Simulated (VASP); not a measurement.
# BaRhO3 (Pm-3m) in VASP: single point with PBEsol

Aim: the single point of BaRhO3 with PBEsol.

All numbers are computed with VASP 6.6.1; they aren't measurements. Logs are shortened: lines on timing, memory, paths and dates and some standing lists are left out, and cuts for length are marked.

## Step 1: The cell of the first run

The structure is cubic, space group Pm-3m (No. 221). The conventional cell has a = 4.008 Å, b = 4.008 Å, c = 4.008 Å, α = 90.00°, β = 90.00°, γ = 90.00°. Ba (site symmetry m-3m) has 12 O at 2.83 Å and 8 Rh at 3.47 Å within 3.7 Å. Within 2.7 Å of Rh (site symmetry m-3m) lie 6 O at 2.00 Å. O (site symmetry 4/mmm) has 2 Rh at 2.00 Å within 2.7 Å.

## Step 2: Single point, PBEsol

Contents of POSCAR:

```
BaRhO3
1.0
    4.0084820000      0.0000000000      0.0000000000
    0.0000000000      4.0084820000      0.0000000000
    0.0000000000      0.0000000000      4.0084820000
Ba Rh O
1 1 3
Direct
    0.5000000000      0.5000000000      0.5000000000
    0.0000000000      0.0000000000      0.0000000000
    0.0000000000      0.5000000000      0.0000000000
    0.5000000000      0.0000000000      0.0000000000
    0.0000000000      0.0000000000      0.5000000000
```

Contents of INCAR.step1:

```
SYSTEM = BaRhO3
  PREC = Accurate
  ENCUT = 520
  EDIFF = 1E-6
  ISMEAR = -1
  SIGMA = 0.1
  LREAL = .FALSE.
  LASPH = .TRUE.
  NELM = 120
  ALGO = Normal
  ISIF = 2
  LWAVE = .FALSE.
  LCHARG = .TRUE.
  LMAXMIX = 4
  GGA = PS
  NBANDS = 30
  GGA_COMPAT = .FALSE.
  NEDOS = 2001
  LORBIT = 11
```

Contents of KPOINTS.step1:

```
regular mesh
0
G
  8 8 8
  0 0 0
```

Contents of INCAR.step2:

```
SYSTEM = BaRhO3
  PREC = Accurate
  ENCUT = 520
  EDIFF = 1E-6
  ISMEAR = -5
  SIGMA = 0.1
  LREAL = .FALSE.
  LASPH = .TRUE.
  NELM = 120
  ALGO = Normal
  ISIF = 2
  LWAVE = .FALSE.
  LCHARG = .FALSE.
  LMAXMIX = 4
  GGA = PS
  LORBIT = 11
  NEDOS = 1001
  ICHARG = 11
  GGA_COMPAT = .FALSE.
```

Contents of KPOINTS.step2:

```
regular mesh
0
G
  12 12 12
  0 0 0
```

Potentials or basis: VASP PAW PBE potentials, release 64 (Ba_sv, Rh_sv_GW, O).

Run with:

```
$ cat potpaw_PBE.64/Ba_sv/POTCAR potpaw_PBE.64/Rh_sv_GW/POTCAR potpaw_PBE.64/O/POTCAR > POTCAR
$ cp INCAR.step1 INCAR
$ cp KPOINTS.step1 KPOINTS
$ mpirun -np 1 vasp_std > vasp.out
$ cp INCAR.step2 INCAR
$ cp KPOINTS.step2 KPOINTS
$ mpirun -np 1 vasp_std > vasp.out
```

OUTCAR:

```text
SYSTEM = BaRhO3
   PREC = Accurate
   ENCUT = 520
   EDIFF = 1E-6
   ISMEAR = -5
   LREAL = .FALSE.
   LASPH = .TRUE.
   NELM = 120
   ISIF = 2
   GGA = PS
   LORBIT = 11
   ICHARG = 11

 ion  position               nearest neighbor table
   1  0.500  0.500  0.500-   3 2.83   4 2.83   5 2.83   3 2.83   4 2.83   4 2.83   5 2.83   4 2.83
                             3 2.83   5 2.83   3 2.83   5 2.83   2 3.47   2 3.47   2 3.47   2 3.47
   2  0.000  0.000  0.000-   3 2.00   4 2.00   5 2.00   5 2.00   3 2.00   4 2.00   1 3.47   1 3.47
                             1 3.47   1 3.47   1 3.47   1 3.47   1 3.47   1 3.47
   3  0.000  0.500  0.000-   2 2.00   2 2.00   1 2.83   1 2.83   1 2.83   1 2.83
   4  0.500  0.000  0.000-   2 2.00   2 2.00   1 2.83   1 2.83   1 2.83   1 2.83
   5  0.000  0.000  0.500-   2 2.00   2 2.00   1 2.83   1 2.83   1 2.83   1 2.83

  LATTYP: Found a simple cubic cell.
 ALAT       =     4.0084820000

  Lattice vectors:

 A1 = (   4.0084820000,   0.0000000000,   0.0000000000)
 A2 = (   0.0000000000,   4.0084820000,   0.0000000000)
 A3 = (   0.0000000000,   0.0000000000,   4.0084820000)

Analysis of symmetry for initial positions (statically):
=====================================================================
 Subroutine PRICEL returns:
 Original cell was already a primitive cell.

 Routine SETGRP: Setting up the symmetry group for a
 simple cubic supercell.

 Subroutine GETGRP returns: Found 48 space group operations
 (whereof 48 operations were pure point group operations)
 out of a pool of 48 trial point group operations.

The static configuration has the point symmetry O_h .

Analysis of symmetry for dynamics (positions and initial velocities):
=====================================================================
 Subroutine PRICEL returns:
 Original cell was already a primitive cell.

 Routine SETGRP: Setting up the symmetry group for a
 simple cubic supercell.

 Subroutine GETGRP returns: Found 48 space group operations
 (whereof 48 operations were pure point group operations)
 out of a pool of 48 trial point group operations.

The dynamic configuration has the point symmetry O_h .

 Subroutine INISYM returns: Found 48 space group operations
 (whereof 48 operations are pure point group operations),
 and found     1 'primitive' translations

----------------------------------------------------------------------------------------

                                     Primitive cell

  volume of cell :      64.4080

[... 104 lines left out ...]
   POTIM  = 0.5000    time-step for ionic-motion
   TEBEG  =    0.0;   TEEND  =   0.0 temperature during run
   PSTRESS=    0.0 pullay stress
   NELECT =      45.0000    total number of electrons
   NUPDOWN=      -1.0000    fix difference up-down
   EMIN   =  10.00;   EMAX   =-10.00  energy-range for DOS
   EFERMI =   0.00;   METHOD = LEGACY
   ISMEAR =    -5;   SIGMA  =   0.10  broadening in eV -4-tet -1-fermi 0-gaus
   EFERMI_NEDOS =   21; number of points for ismear=-14 and -15
   IALGO  =     38    algorithm
   IMIX   =      4    mixing-type and parameters
     AMIX     =   0.40;   BMIX     =  1.00
     AMIX_MAG =   1.60;   BMIX_MAG =  1.00
  volume/ion in A,a.u.               =      12.88        86.93
  Fermi-wavevector in a.u.,A,eV,Ry     =   1.452666  2.745140 28.711533  2.110238
  Thomas-Fermi vector in A             =   2.570022
   LORBIT       =     11    0 simple, 1 ext, 2 COOP (PROOUT), +10 PAW based schemes
   GGA     = PS    functional components
   LHFCALC =     F    Hartree Fock is set to
   AEXX    =    0.0000 exact exchange contribution
   IVDW    =     0    specifies the selected vdW correction
   LEPSILON=     F    determine dielectric tensor
   LRPA    =     F    only Hartree local field effects (RPA)
 non-spin polarized calculation
 Fermi weights with tetrahedron method with Bloechl corrections
  energy-cutoff  :      520.00
  volume of cell :       64.41
 maximum number of plane-waves:      1765
 NGX is ok and might be reduce to    30

 number of electron      44.9999980 magnetization

 Free energy of the ion-electron system (eV)
  ---------------------------------------------------
  ext. energy  EPLUGINS =         0.00000000
  ---------------------------------------------------
  free energy    TOTEN  =       -33.06071857 eV

  energy without entropy =      -33.06071857  energy(sigma->0) =      -33.06071857

 E-fermi :   4.7368     XC(G=0): -11.8218

 val. band max:        4.7518280511   @ k =   0.5000   0.2500   0.2500
 cond. band min:       4.7297451226   @ k =   0.0833   0.0833   0.0000
 fundamental gap:     -0.0220829285
 Fermi energy:         4.7367998123

 k-point     1 :       0.0000    0.0000    0.0000
  band No.  band energies     occupation
      1     -74.9071      2.00000
      2     -42.7872      2.00000
      3     -42.7872      2.00000
      4     -42.7872      2.00000
      5     -20.9958      2.00000
      6     -13.5754      2.00000
[... 709 lines left out ...]
     26      11.3490      0.00000
     27      11.9742      0.00000

 [... further k-points ...]
[... 5 lines left out ...]
  --------------------------------------------------------------------------------------
  -------------------------------------------------------------------------------------
  Total       -1.2823422     -1.2823422     -1.2823422     -0.0000000      0.0000000     -0.0000000
  in kB      -31.8988270    -31.8988270    -31.8988270     -0.0000000      0.0000000     -0.0000000
  external PRESSURE =     -31.8988270 kB  Pullay stress =       0.0000000 kB

 VOLUME and BASIS-vectors are now :
 -----------------------------------------------------------------------------
  energy-cutoff  :      520.00
  volume of cell :       64.41
      direct lattice vectors                 reciprocal lattice vectors
     4.008482000  0.000000000  0.000000000     0.249470997  0.000000000  0.000000000
     0.000000000  4.008482000  0.000000000     0.000000000  0.249470997  0.000000000
     0.000000000  0.000000000  4.008482000     0.000000000  0.000000000  0.249470997

 POSITION                                       TOTAL-FORCE (eV/Angst)
 -----------------------------------------------------------------------------------
      2.00424      2.00424      2.00424         0.000000      0.000000      0.000000
      0.00000      0.00000      0.00000         0.000000      0.000000      0.000000
      0.00000      2.00424      0.00000         0.000000      0.000000      0.000000
      2.00424      0.00000      0.00000         0.000000      0.000000      0.000000
      0.00000      0.00000      2.00424         0.000000      0.000000      0.000000
 -----------------------------------------------------------------------------------
    total drift:                                0.000000     -0.000000      0.000000

  FREE ENERGIE OF THE ION-ELECTRON SYSTEM (eV)
  ---------------------------------------------------
  free  energy   TOTEN  =       -33.0607185750 eV

  energy  without entropy=      -33.0607185750  energy(sigma->0) =      -33.06071857

 total charge

# of ion       s       p       d       f       tot
--------------------------------------------------
    1        2.001   5.617   0.330   0.000   7.948
    2        2.165   6.304   6.278   0.080  14.826
    3        1.555   3.405   0.000   0.000   4.960
    4        1.555   3.405   0.000   0.000   4.960
    5        1.555   3.405   0.000   0.000   4.960
--------------------------------------------------
tot          8.831  22.136   6.608   0.080  37.656
```

OUTCAR.step1:

```text
SYSTEM = BaRhO3
   PREC = Accurate
   ENCUT = 520
   EDIFF = 1E-6
   ISMEAR = -1
   LREAL = .FALSE.
   LASPH = .TRUE.
   NELM = 120
   ISIF = 2
   GGA = PS
   LORBIT = 11

[... 1030 lines left out ...]
  free  energy   TOTEN  =       -33.1630540853 eV

  energy  without entropy=      -32.9959831003  energy(sigma->0) =      -33.07951859

 total charge

# of ion       s       p       d       f       tot
--------------------------------------------------
    1        2.001   5.619   0.329   0.000   7.949
    2        2.166   6.304   6.295   0.080  14.845
    3        1.557   3.399   0.000   0.000   4.956
    4        1.557   3.399   0.000   0.000   4.956
    5        1.557   3.399   0.000   0.000   4.956
--------------------------------------------------
tot          8.836  22.120   6.624   0.080  37.660
```

OSZICAR.step1:

```text
N       E                     dE             d eps       ncg     rms          rms(c)
DAV:   1     0.471900581002E+03    0.47190E+03   -0.24505E+04  2108   0.157E+03
DAV:   2    -0.636892744060E+01   -0.47827E+03   -0.45677E+03  2644   0.589E+02
DAV:   3    -0.450138174345E+02   -0.38645E+02   -0.37636E+02  3218   0.152E+02
DAV:   4    -0.463567265507E+02   -0.13429E+01   -0.13260E+01  2848   0.238E+01
DAV:   5    -0.464426369756E+02   -0.85910E-01   -0.85647E-01  3342   0.619E+00    0.493E+01
DAV:   6    -0.370283997445E+02    0.94142E+01   -0.10473E+02  3182   0.884E+01    0.443E+01
DAV:   7    -0.335911084288E+02    0.34373E+01   -0.25408E+01  3080   0.665E+01    0.293E+01
DAV:   8    -0.337779993676E+02   -0.18689E+00   -0.61941E+00  3416   0.265E+01    0.640E+00
DAV:   9    -0.331599829357E+02    0.61802E+00   -0.22418E+00  3226   0.208E+01    0.161E+00
DAV:  10    -0.331647705025E+02   -0.47876E-02   -0.84049E-02  2624   0.221E+00    0.857E-01
DAV:  11    -0.331631207181E+02    0.16498E-02   -0.10588E-02  3526   0.131E+00    0.293E-01
DAV:  12    -0.331631942284E+02   -0.73510E-04   -0.68715E-04  2776   0.215E-01    0.133E-01
DAV:  13    -0.331630648144E+02    0.12941E-03   -0.20179E-04  3432   0.154E-01    0.581E-02
DAV:  14    -0.331630550797E+02    0.97347E-05   -0.42860E-05  3248   0.558E-02    0.141E-02
DAV:  15    -0.331630540853E+02    0.99432E-06   -0.12759E-06  1436   0.161E-02
   1 F= -.33163054E+02 E0= -.33079519E+02  d E =-.167071E+00
```

Wall time 2 min (1 thread of AMD EPYC 7R13 (Zen 3), shared host); peak memory 0.27 GiB.

What came out:

```yaml
Valence_electrons_inside_the_program's_atomic_spheres: Ba 7.95; Rh 14.83; O 4.96
```

Levels at points of the mesh, in eV from the Fermi level:
| k point | band 20 | band 21 | band 22 | band 23 | band 24 | band 25 | band 26 | band 27 |
| --- | --- | --- | --- | --- | --- | --- | --- | --- |
| (0.00, 0.00, 0.00) | -2.29 | -1.52 | -1.52 | -1.52 | -0.77 | -0.77 | 3.98 | 3.98 |
| (0.50, 0.00, 0.00) | -2.19 | -2.19 | -0.76 | 0.05 | 0.05 | 2.30 | 5.99 | 6.55 |
| (0.50, 0.50, 0.00) | -1.27 | -0.13 | -0.13 | 0.10 | 0.63 | 4.82 | 6.70 | 7.13 |
| (0.50, 0.50, 0.50) | -1.19 | 0.64 | 0.64 | 0.64 | 4.82 | 4.83 | 5.54 | 5.54 |

Caveat: the PAW data sets were made with another functional, which shifts forces and pressure a little; spin-orbit coupling is left out, which moves the levels of the heavy elements; an odd number of electrons without spin polarisation forces a metal; a magnetic or distorted state may lie lower.
